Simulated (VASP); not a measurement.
Output of a VASP run:

OSZICAR:
```
       N       E                     dE             d eps       ncg     rms          rms(c)
DAV:   1     0.312195163890E+02    0.31220E+02   -0.38532E+03  9040   0.815E+02
DAV:   2    -0.890929673654E+01   -0.40129E+02   -0.37736E+02  8272   0.180E+02
DAV:   3    -0.939403416320E+01   -0.48474E+00   -0.48408E+00 12128   0.265E+01
DAV:   4    -0.939666453756E+01   -0.26304E-02   -0.26292E-02 10512   0.139E+00
DAV:   5    -0.939668040539E+01   -0.15868E-04   -0.15868E-04 12208   0.672E-02    0.146E+01
DAV:   6    -0.892958687537E+01    0.46709E+00   -0.99066E-01  9768   0.137E+01    0.601E+00
DAV:   7    -0.884243928433E+01    0.87148E-01   -0.31661E-01 10920   0.725E+00    0.155E+00
DAV:   8    -0.883732178235E+01    0.51175E-02   -0.19409E-03  9000   0.676E-01    0.632E-01
DAV:   9    -0.883613282936E+01    0.11890E-02   -0.98727E-04 10832   0.511E-01    0.118E-02
DAV:  10    -0.883613915332E+01   -0.63240E-05   -0.43964E-06 11160   0.207E-02    0.675E-03
DAV:  11    -0.883613949913E+01   -0.34580E-06   -0.17819E-07  7128   0.445E-03
   1 F= -.88361395E+01 E0= -.88360679E+01  d E =-.214802E-03
```

File OUTCAR:
```
------------------------ aborting loop because EDIFF is reached ----------------------------------------
  FORCE on cell =-STRESS in cart. coord.  units (eV):
  Direction    XX          YY          ZZ          XY          YZ          ZX
  --------------------------------------------------------------------------------------
  Total       -0.1347311      0.0786758      1.1978323      0.0000000      0.0000000      0.0000000
  in kB      -15.0351874      8.7797517    133.6709095      0.0000000      0.0000000      0.0000000
  external PRESSURE =      42.4718246 kB  Pullay stress =       0.0000000 kB
  volume of cell :       14.36
      direct lattice vectors                 reciprocal lattice vectors
     0.000000000  1.948214000  1.879785000    -0.255079266  0.256645317  0.265987866
     1.960175000  0.000000000  1.879785000     0.255079266 -0.256645317  0.265987866
     1.960175000  1.948214000  0.000000000     0.255079266  0.256645317 -0.265987866
 POSITION                                       TOTAL-FORCE (eV/Angst)
 -----------------------------------------------------------------------------------
      0.00000      0.00000      0.00000         0.000000     -0.000000      0.000000
 -----------------------------------------------------------------------------------
    total drift:                                0.000000     -0.000000     -0.000000
  FREE ENERGIE OF THE ION-ELECTRON SYSTEM (eV)
  ---------------------------------------------------
  free  energy   TOTEN  =        -8.8361394991 eV

  energy  without entropy=       -8.8359246973  energy(sigma->0) =       -8.83606790
```
(Selected blocks of OUTCAR.)

File POSCAR:
```
Ir
1
    0.0000000000     1.9482140000     1.8797850000
    1.9601750000     0.0000000000     1.8797850000
    1.9601750000     1.9482140000     0.0000000000
Ir
1
Direct
  0.0000000000   0.0000000000   0.0000000000
```

Question: Reconstruct the remaining input files.

Answer: One answer among several that fit: the input of the run itself, PBE GGA, plane waves, VASP's PBE PAW potentials (set 64).

### INCAR
```
SYSTEM = Ir
PREC = Accurate
ENCUT = 400
EDIFF = 1E-6
NELM = 100
ALGO = Normal
LREAL = .FALSE.
LASPH = .TRUE.
ISMEAR = 1
SIGMA = 0.1
GGA = PE
LMAXMIX = 6
LWAVE = .FALSE.
LCHARG = .FALSE.
ISIF = 2
```

File KPOINTS:
```
Regular mesh
0
G
15 15 15
0 0 0
```

POTCAR, in this order: Ir (PBE.64 set). Program: vasp_std.

The compound is Ir in the fcc structure. The cell was not relaxed at this level, and the lattice is strained from cubic to orthorhombic (Fmmm).
